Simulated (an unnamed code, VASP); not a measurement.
# Ca4Al2Si5N4O11 (oxynitride glass) in two plane-wave programs, part 3 of 3

Wanted: the spread between two codes on one cell, functional and k mesh. Of the first pair: The structure shown is the start of the unnamed-code relaxation below; VASP solves that cell, so the two are compared at the walk's first step.

VASP 6.6.1 and the unnamed code.

So far. Step 3 (VASP: single point, PBE, start cell, pair 1): The run ends at a pressure of 3.56 GPa, with forces up to 2.4 eV/Å.

## (6) VASP: single point, PBE, relaxed cell, pair 2

Level of this step: PBE; plane waves and PAW (Si, Al, Ca_sv, O, N) (VASP).

The same cell, functional, mesh and smearing now go to VASP, with its own data sets.

INCAR reads:

```
SYSTEM = Ca4Al2Si5N4O11
PREC = Accurate
ENCUT = 600
EDIFF = 1E-06
NELM = 120
ISMEAR = -1
SIGMA = 0.05
LREAL = .FALSE.
ALGO = Normal
GGA = PE
NBANDS = 96
LORBIT = 11
LWAVE = .FALSE.
LCHARG = .FALSE.
ISIF = 2
LASPH = .TRUE.
GGA_COMPAT = .FALSE.
EFERMI = MIDGAP
KPAR = 4
```

POSCAR reads:

```
Ca4Al2Si5N4O11
1.0
    7.2292641677     -0.0045660167      0.1053311542
   -0.0045660167      7.0403364801     -0.1764924325
    0.1053311542     -0.1764924325      6.8830987552
Si Al Ca O N
5 2 4 11 4
Direct
    0.9098421689      0.0393690341      0.4701208563
    0.2537598461      0.7392363130      0.8496852917
    0.1740092941      0.3328173202      0.3081167949
    0.3129723638      0.0743493317      0.5868553964
    0.4797993691      0.4786813821      0.5584441764
    0.8435820139      0.6215229907      0.2870635035
    0.2241583043      0.7526277584      0.3365266382
    0.5477259684      0.9795455677      0.1357332112
    0.0483618305      0.2445565460      0.8824327138
    0.8252331654      0.7316979241      0.7473235436
    0.4887329429      0.4772165375      0.0662126287
    0.4541344484      0.6200225498      0.7623134061
    0.3967145210      0.9223051213      0.4177765752
    0.9962370367      0.4306381318      0.2079429482
    0.3024678346      0.7438538924      0.0848363649
    0.7745374290      0.1066466843      0.3025423204
    0.0892481395      0.5857213335      0.8126736238
    0.8316631506      0.0487163361      0.7021929129
    0.2944662884      0.2295995631      0.1236576397
    0.4560468127      0.2597240784      0.6359027094
    0.7178442780      0.6846913926      0.0841458373
    0.6886431168      0.5349328513      0.4815290785
    0.9842246224      0.8049159347      0.4129411746
    0.3181810997      0.5155577931      0.3920010215
    0.1167435051      0.1828075481      0.4911960781
    0.2508044500      0.9656800840      0.7886725548
```

KPOINTS reads:

```
Automatic mesh
0
Gamma
2 2 2
0 0 0
```

PAW data sets: Si, Al, Ca_sv, O and N (PBE family, release 64).

On the command line:

```
mpirun -np 4 vasp_std
```

The program printed:

```text
[banner, memory and clock lines left out]
running    4 mpi-ranks, on    1 nodes
[...]
[... a notice as in an earlier step ...]

 LDA part: xc-table for (Slater+PW92), standard interpolation
 POSCAR, INCAR and KPOINTS ok, starting setup
[...]
entering main loop
       N       E                     dE             d eps       ncg     rms          rms(c)
DAV:   1     0.143790421083E+04    0.14379E+04   -0.82710E+04  1536   0.169E+03
DAV:   2    -0.841669707031E+02   -0.15221E+04   -0.14786E+04  1944   0.425E+02
DAV:   3    -0.215802115582E+03   -0.13164E+03   -0.13098E+03  1904   0.130E+02
DAV:   4    -0.221061707139E+03   -0.52596E+01   -0.52437E+01  2312   0.237E+01
[...]
DAV:  16    -0.192086205301E+03   -0.73090E-05   -0.26833E-05  1856   0.196E-02    0.460E-03
DAV:  17    -0.192086206504E+03   -0.12032E-05   -0.66607E-06  1616   0.104E-02    0.350E-03
DAV:  18    -0.192086206524E+03   -0.19218E-07   -0.12690E-06  1264   0.474E-03
   1 F= -.19208621E+03 E0= -.19208621E+03  d E =-.178382E-12
```

OUTCAR, selected parts (step 6):

```text
  Total        0.6625603      0.2086202     -0.0158732     -0.0354007     -0.2747717      0.2543088
  in kB        3.0327777      0.9549302     -0.0726575     -0.1620417     -1.2577293      1.1640634
  external PRESSURE =       1.3050168 kB  Pullay stress =       0.0000000 kB

 POSITION                                       TOTAL-FORCE (eV/Angst)
 -----------------------------------------------------------------------------------
      6.62683      0.19004      3.32477         0.099116     -0.016605      0.009729
      1.92062      5.05335      5.74473         0.050709      0.059394     -0.008567
      1.28889      2.28797      2.08039         0.018439      0.011959      0.076470
      2.32403      0.41844      4.05923        -0.011376      0.033811      0.048410
      3.52523      3.26933      3.80988        -0.026283      0.004746     -0.030119
      6.12588      4.32121      1.95505        -0.003264     -0.014370      0.036347
      1.65251      5.23833      2.20712         0.012602     -0.020156     -0.008674
      3.96948      6.86987      0.81908        -0.017049      0.012189     -0.059908
      0.44145      1.56580      6.03580        -0.018336      0.017680      0.014576
      6.04120      5.01573      5.10169        -0.049079     -0.040070      0.018399
      3.53797      3.34585      0.42300         0.036620     -0.038285     -0.019135
      3.36052      4.22855      5.18548        -0.019433      0.020305      0.005608
      2.90775      6.41779      2.75460        -0.009659     -0.032438     -0.008073
      7.22200      2.99059      1.46022        -0.032711      0.031413     -0.003127
[...]
-----------------------------------------------------------------------------------
    total drift:                                0.000119     -0.000406      0.000044

  FREE ENERGIE OF THE ION-ELECTRON SYSTEM (eV)
  ---------------------------------------------------
  free  energy   TOTEN  =      -192.0862065237 eV

  energy  without entropy=     -192.0862065237  energy(sigma->0) =     -192.08620652

[... 1 part as in an earlier step ...]

[... 2 further parts left out ...]
[key lines of the parts left out:]
E-fermi :   4.6489
```

The run ends at a pressure of 0.13 GPa, with forces up to 0.10 eV/Å.

## (7) Differences

What differs besides the data sets and the points named for the pairs above, as far as they apply: the cutoff is 420 eV in the unnamed code and 600 eV in VASP; the unnamed code's pressure holds a Pulay correction, VASP's none. Total energies have different zeros and are not compared.

Both answers:

| quantity | unnamed code | VASP | difference |
| --- | --- | --- | --- |
| pressure (GPa) | 0.10 | 0.13 | -0.03 |
| gap on the k mesh (eV) | 2.981 | 2.984 | -0.004 |

Forces on 7 of the 26 atoms, those with the largest forces and the largest differences (eV/Å; atoms numbered as in POSCAR):

```
atom        unnamed x, y, z           VASP x, y, z
 Si1    0.022, 0.005, 0.007   0.099, -0.017, 0.010
 Si2  0.003, -0.021, -0.002   0.051, 0.059, -0.009
 Si3    0.012, 0.007, 0.000    0.018, 0.012, 0.076
 Si4   0.014, 0.018, -0.006   -0.011, 0.034, 0.048
 Ca8  -0.010, -0.001, 0.000  -0.017, 0.012, -0.060
Ca10  -0.012, -0.024, 0.006  -0.049, -0.040, 0.018
 O22   0.006, 0.004, -0.003   0.046, 0.019, -0.042
```

The forces differ by 28 meV/Å r.m.s., where the r.m.s. force is 0.009 eV/Å in the unnamed code and 0.030 eV/Å in VASP: the atoms lie near their places of rest in the unnamed code, so a percentage would say little (all taken over all components). A gap on the mesh is an upper bound, since the band edges may lie between its points.

## (8) Summary of results

| Property | Result |
| --- | --- |
| r.m.s. force difference (single point, PBE, start cell, pair 1) | 3.5 % of the r.m.s. force |
| r.m.s. force difference (single point, PBE, relaxed cell, pair 2) | 28 meV/Å |

**Reading.** The r.m.s. force difference is 28 meV/Å (single point, PBE, relaxed cell, pair 2), beyond the 12 meV/Å picked in this series as the mark of a large difference. What causes the difference of the single point, PBE, start cell, pair 1 pair stays open here. What causes the difference of the single point, PBE, relaxed cell, pair 2 pair stays open here. How closely two codes agree says nothing of how well the functional describes the real material.

[Lines on the potential files, build, host, timing and source positions are cut from VASP's logs without a mark.]

[Logs are printed without paths, hosts, clocks, repeated set-up lines and the standing remarks that a program may print on its own settings, such as how far it seeks lower states.]

[Hosts, paths, dates, database ids (printed as entryN), source tags and the programs' standing remarks are cut or masked in the printed files.]

[VASP runs that did not converge can be left out without a line of their own.]
